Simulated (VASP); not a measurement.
# A VASP 6.6.1 single-point calculation on LaP

INCAR

```
IBRION = -1
AMIX = 2
NSW = 0
NBANDS = 15
LWAVE = .FALSE.
BMIX = 0.0001
ENCUT = 520
GGA = PE
LCHARG = .FALSE.
IMIX = 1
EDIFF = 1E-7
LASPH = .TRUE.
ISMEAR = -1
PREC = Accurate
NELM = 94
SIGMA = 0.02
LREAL = .FALSE.
ISIF = 2
```

KPOINTS

```
KPOINTS created by Atomic Simulation Environment
0
Gamma
8 8 8
0 0 0
```

POSCAR

```
La P
 1.0000000000000000
     0.0000000000000000    2.9463207793000001    3.0697799269999999
     2.9463207793000001    0.0000000000000000    3.0697799269999999
     2.9463207793000001    2.9463207793000001    0.0000000000000000
 La  P
   1   1
Cartesian
  0.0000000000000000  0.0000000000000000  0.0000000000000000
  2.9463207792999997  2.9463207792999997  3.0697799269999999
```

The recommended PBE PAW datasets give the neutral cell 16 valence electrons.

Command

```
mpirun -np 1 vasp_std
```

OSZICAR

```
N       E                     dE             d eps       ncg     rms          rms(c)
DAV:   1     0.129432392656E+03    0.12943E+03   -0.56358E+03  1770   0.139E+03
DAV:   2    -0.736617489110E+00   -0.13017E+03   -0.11705E+03  2238   0.201E+02
DAV:   3    -0.131604598879E+02   -0.12424E+02   -0.12021E+02  2552   0.100E+02
DAV:   4    -0.137022873289E+02   -0.54183E+00   -0.53859E+00  3257   0.159E+01
DAV:   5    -0.137207180512E+02   -0.18431E-01   -0.18425E-01  2273   0.258E+00    0.432E+00
DAV:   6    -0.201859198824E+02   -0.64652E+01   -0.58528E+01  2818   0.333E+01    0.131E+01
DAV:   7    -0.158762719119E+03   -0.13858E+03   -0.13431E+03  3311   0.460E+02    0.667E+01
DAV:   8    -0.203502641590E+04   -0.18763E+04   -0.18479E+04  2578   0.120E+03    0.245E+02
DAV:   9    -0.106217664977E+05   -0.85867E+04   -0.79665E+04  2604   0.128E+03    0.488E+02
DAV:  10    -0.220070588312E+05   -0.11385E+05   -0.11476E+05  3061   0.101E+03    0.750E+02
DAV:  11    -0.416225329178E+05   -0.19615E+05   -0.17921E+05  2852   0.172E+03    0.104E+03
DAV:  12    -0.629132178256E+05   -0.21291E+05   -0.21340E+05  3261   0.157E+03    0.134E+03
```

Standard output (part)

```
POSCAR found type information on POSCAR LaP
 POSCAR found :  2 types and       2 ions
 LDA part: xc-table for (Slater+PW92), standard interpolation
 POSCAR, INCAR and KPOINTS ok, starting setup
 WAVECAR not read
 entering main loop
|     EEEEEEE  RRRRRR   RRRRRR   OOOOOOO  RRRRRR      ###     ###     ###     |
|     E        R     R  R     R  O     O  R     R     ###     ###     ###     |
|     E        R     R  R     R  O     O  R     R     ###     ###     ###     |
|     EEEEE    RRRRRR   RRRRRR   O     O  RRRRRR       #       #       #      |
|     E        R    R   R    R   O     O  R    R      ###     ###     ###     |
|     EEEEEEE  R     R  R     R  OOOOOOO  R     R     ###     ###     ###     |
|     ERROR FEXCP: supplied Exchange-correletion table                        |
|      is too small, maximal index : 4533                                     |
|       ---->  I REFUSE TO CONTINUE WITH THIS SICK JOB ... BYE!!! <----       |
```

VASP stopped with an error.

Question: Find the fault in these files.

Answer: Mixing far too strong. VASP stopped with an error.

Run time: the VASP run behind this (2 atoms in its input) lasted 29 s of wall time on one MPI rank of Intel Xeon Platinum 8488C. The host was shared with other jobs, which can slow a run.
